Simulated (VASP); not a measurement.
OSZICAR of a VASP run on Sr (fcc):

**OSZICAR**
```
       N       E                     dE             d eps       ncg     rms          rms(c)
DAV:   1     0.450969831530E+02    0.45097E+02   -0.49602E+03   630   0.970E+02
DAV:   2     0.255389952655E+01   -0.42543E+02   -0.42157E+02   702   0.173E+02
DAV:   3     0.796263010390E+00   -0.17576E+01   -0.17523E+01   900   0.299E+01
DAV:   4     0.721719473396E+00   -0.74544E-01   -0.74508E-01   953   0.522E+00
DAV:   5     0.720335777594E+00   -0.13837E-02   -0.13831E-02   975   0.539E-01    0.123E+01
DAV:   6     0.721327092606E+00    0.99132E-03   -0.61829E-03   791   0.904E-01    0.694E+00
DAV:   7     0.720162022811E+00   -0.11651E-02   -0.10862E-02   677   0.114E+00    0.261E-01
DAV:   8     0.719802102079E+00   -0.35992E-03   -0.16595E-03   993   0.257E-01    0.915E-02
DAV:   9     0.719748314266E+00   -0.53788E-04   -0.39825E-05   821   0.545E-02    0.358E-02
DAV:  10     0.719696699011E+00   -0.51615E-04   -0.11187E-04   675   0.537E-02    0.206E-02
DAV:  11     0.719696379214E+00   -0.31980E-06   -0.94000E-07  1049   0.540E-03    0.983E-03
DAV:  12     0.719695929781E+00   -0.44943E-06   -0.12601E-06   845   0.651E-03    0.165E-03
DAV:  13     0.719695968494E+00    0.38713E-07   -0.36926E-08   388   0.167E-03
   1 F= 0.71969597E+00 E0= 0.71969597E+00  d E =0.000000E+00
```

Problem. Which electronic solver shows in the log?

Solution. It is blocked Davidson (ALGO = Normal, or the opening steps of other solvers). The INCAR had ALGO = Normal.

Problem. Can the final energy be trusted as converged?

Solution. The run converged. It stopped with EDIFF = 1E-7, NELM = 100 (optB88-vdW, plane waves, VASP's PBE PAW potentials (set 64)).

The compound is Sr in the fcc structure. It was relaxed first, which changed the volume by -8 %.
